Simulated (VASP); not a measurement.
Method: HSE06 screened hybrid, VASP's PBE PAW potentials (set 64) (plane waves; VASP).

VASP ran on this input.

POSCAR:
```
Bi2Te3
1
    2.1547220000     1.2440290000    10.4879230000
   -2.1547220000     1.2440290000    10.4879230000
    0.0000000000    -2.4880590000    10.4879230000
Bi Te
2 3
Direct
  0.6031700000   0.6031700000   0.6031700000
  0.3968300000   0.3968300000   0.3968300000
  0.7831930000   0.7831930000   0.7831930000
  0.2168070000   0.2168070000   0.2168070000
  0.0000000000   0.0000000000   0.0000000000
```

INCAR:
```
! general
SYSTEM    =  Bi2Te3
PREC      =  Accurate
ENCUT     =  300
LREAL     =  .False.
LASPH     =  .True.   ! aspherical one-centre terms
ISYM      =  3

! electronic loop
EDIFF     =  1E-6   ! SCF stop (eV)
NELM      =  100
ALGO      =  Normal
LMAXMIX   =  4

! smearing
ISMEAR    =  -1   ! Fermi-Dirac
SIGMA     =  0.05   ! width (eV)

! functional
GGA       =  PE
LHFCALC   =  .True.
AEXX      =  0.25
HFSCREEN  =  0.2   ! 1/Angstrom
PRECFOCK  =  Fast

! ions
ISIF      =  2

! output
LWAVE     =  .False.
LCHARG    =  .False.
```

**KPOINTS**
```
Automatic mesh
0
Gamma
2 2 2
0 0 0
```

POTCAR, in this order: Bi_d Te (PBE.64 set). Program: vasp_std.

Output of the run:

**OSZICAR**
```
       N       E                     dE             d eps       ncg     rms          rms(c)
DAV:   1    -0.826373926041E+04   -0.82637E+04   -0.17351E+04   232   0.115E+03
DAV:   2    -0.860719464841E+04   -0.34346E+03   -0.33573E+03   280   0.335E+02
DAV:   3    -0.864026668282E+04   -0.33072E+02   -0.31451E+02   272   0.121E+02
DAV:   4    -0.864188121913E+04   -0.16145E+01   -0.16019E+01   304   0.261E+01
DAV:   5    -0.215208917756E+02    0.86204E+04   -0.29647E+01   260   0.546E+01    0.361E+01
DAV:   6    -0.212536564783E+02    0.26724E+00   -0.23487E+00   280   0.957E+00    0.150E+01
DAV:   7    -0.213488150783E+02   -0.95159E-01   -0.82251E-01   280   0.360E+00    0.847E+00
DAV:   8    -0.213469021765E+02    0.19129E-02   -0.80779E-02   268   0.158E+00    0.577E+00
DAV:   9    -0.213418720273E+02    0.50301E-02   -0.35675E-02   276   0.922E-01    0.365E+00
DAV:  10    -0.213426184629E+02   -0.74644E-03   -0.10194E-02   256   0.410E-01    0.199E+00
DAV:  11    -0.213418915705E+02    0.72689E-03   -0.14421E-03   260   0.251E-01    0.115E+00
DAV:  12    -0.213419402603E+02   -0.48690E-04   -0.13695E-03   280   0.159E-01    0.630E-01
DAV:  13    -0.213419672446E+02   -0.26984E-04   -0.17175E-04   268   0.633E-02    0.393E-01
DAV:  14    -0.213419610394E+02    0.62052E-05   -0.35946E-05   264   0.407E-02    0.235E-01
DAV:  15    -0.213419733569E+02   -0.12318E-04   -0.37415E-05   228   0.261E-02    0.140E-01
DAV:  16    -0.213419797115E+02   -0.63546E-05   -0.48438E-06   220   0.129E-02    0.846E-02
DAV:  17    -0.213419827023E+02   -0.29908E-05   -0.18684E-06   184   0.949E-03    0.523E-02
DAV:  18    -0.213419845652E+02   -0.18629E-05   -0.12302E-06   152   0.595E-03    0.330E-02
DAV:  19    -0.213419854954E+02   -0.93020E-06   -0.34700E-07   148   0.427E-03
   1 F= -.21341985E+02 E0= -.21341982E+02  d E =-.689497E-05
```

### OUTCAR
```
------------------------ aborting loop because EDIFF is reached ----------------------------------------
  FORCE on cell =-STRESS in cart. coord.  units (eV):
  Direction    XX          YY          ZZ          XY          YZ          ZX
  --------------------------------------------------------------------------------------
  Total        7.7503804      7.7503805     -0.3801644      0.0000000      0.0000000      0.0000000
  in kB       73.6157931     73.6157939     -3.6109329      0.0000000      0.0000001      0.0000000
  external PRESSURE =      47.8735513 kB  Pullay stress =       0.0000000 kB
  volume of cell :      168.68
      direct lattice vectors                 reciprocal lattice vectors
     2.154722000  1.244029000 10.487923000     0.232048496  0.133973261  0.031782592
    -2.154722000  1.244029000 10.487923000    -0.232048496  0.133973261  0.031782592
     0.000000000 -2.488059000 10.487923000     0.000000000 -0.267946522  0.031782579
 POSITION                                       TOTAL-FORCE (eV/Angst)
 -----------------------------------------------------------------------------------
      0.00000     -0.00000     18.97800         0.000000      0.000000     -0.191766
      0.00000     -0.00000     12.48577         0.000000     -0.000000      0.191766
      0.00000     -0.00000     24.64220         0.000000      0.000000     -0.517591
      0.00000     -0.00000      6.82157         0.000000     -0.000000      0.517591
      0.00000      0.00000      0.00000         0.000000     -0.000000      0.000000
 -----------------------------------------------------------------------------------
    total drift:                               -0.000024     -0.000001     -0.000006
  FREE ENERGIE OF THE ION-ELECTRON SYSTEM (eV)
  ---------------------------------------------------
  free  energy   TOTEN  =       -21.3419854954 eV

  energy  without entropy=      -21.3419786005  energy(sigma->0) =      -21.34198205

  exchange ACFDT corr.  =         0.00000000  see jH, gK, PRB 81, 115126
```
(Selected blocks of OUTCAR.)

OUTCAR:
```
 val. band max:        5.7295250843   @ k =   0.0000   0.0000   0.0000

 cond. band min:       6.7964826405   @ k =   0.0000   0.0000   0.0000


 Fermi energy:         6.2626020895

 k-point     1 :       0.0000    0.0000    0.0000
  band No.  band energies     occupation
      1     -19.2947      2.00000
      2     -19.2947      2.00000
      3     -19.2938      2.00000
      4     -19.2929      2.00000
      5     -19.2929      2.00000
      6     -19.2922      2.00000
      7     -19.2630      2.00000
      8     -19.2630      2.00000
      9     -19.2625      2.00000
     10     -19.2625      2.00000
     11      -8.9867      2.00000
     12      -8.2720      2.00000
     13      -6.5303      2.00000
     14      -3.7990      2.00000
     15      -2.7592      2.00000
     16       3.6082      2.00000
     17       3.6668      2.00000
     18       3.8123      2.00000
     19       3.8123      2.00000
     20       4.0360      2.00000
     21       4.0360      2.00000
     22       4.8103      2.00000
     23       4.8103      2.00000
     24       5.7295      1.99995
     25       6.7965      0.00005
     26       7.2921      0.00000
     27       7.2921      0.00000
     28       8.4653      0.00000

 k-point     2 :       0.5000   -0.0000    0.0000
  band No.  band energies     occupation
      1     -19.3153      2.00000
      2     -19.3109      2.00000
      3     -19.2971      2.00000
      4     -19.2921      2.00000
      5     -19.2855      2.00000
      6     -19.2841      2.00000
      7     -19.2626      2.00000
      8     -19.2612      2.00000
      9     -19.2457      2.00000
     10     -19.2449      2.00000
     11      -6.8211      2.00000
     12      -6.8045      2.00000
     13      -6.2761      2.00000
     14      -5.2520      2.00000
     15      -4.7219      2.00000
     16      -0.0465      2.00000
     17       1.9560      2.00000
     18       1.9964      2.00000
     19       2.1089      2.00000
     20       2.6880      2.00000
...
```

At this cut-off the stress carries a Pulay error, which pulls relaxed volumes low.  Unless said otherwise, spin-orbit coupling is left out, though it shifts the bands of the heavy elements here.

The structure comes from a computed database's Bi2Te3 entry with its cell scaled, so the stress, forces and gap are those of a strained crystal; how it stands against other phases isn't given here. The cell was not relaxed at this level. The k-mesh is coarse (spacing up to 0.85 per Å, 2π included), so the numbers may not be converged in it. The run is one of a series of settings (AEXX = 0.25, GGA = PE, HFSCREEN = 0.2, ISYM = 3, LHFCALC = .TRUE., PRECFOCK = Fast, KPOINTS 2×2×2 Γ-centred mesh, POTCAR Bi_d Te (PBE.64 set) against the base run), some of them coarse on purpose.
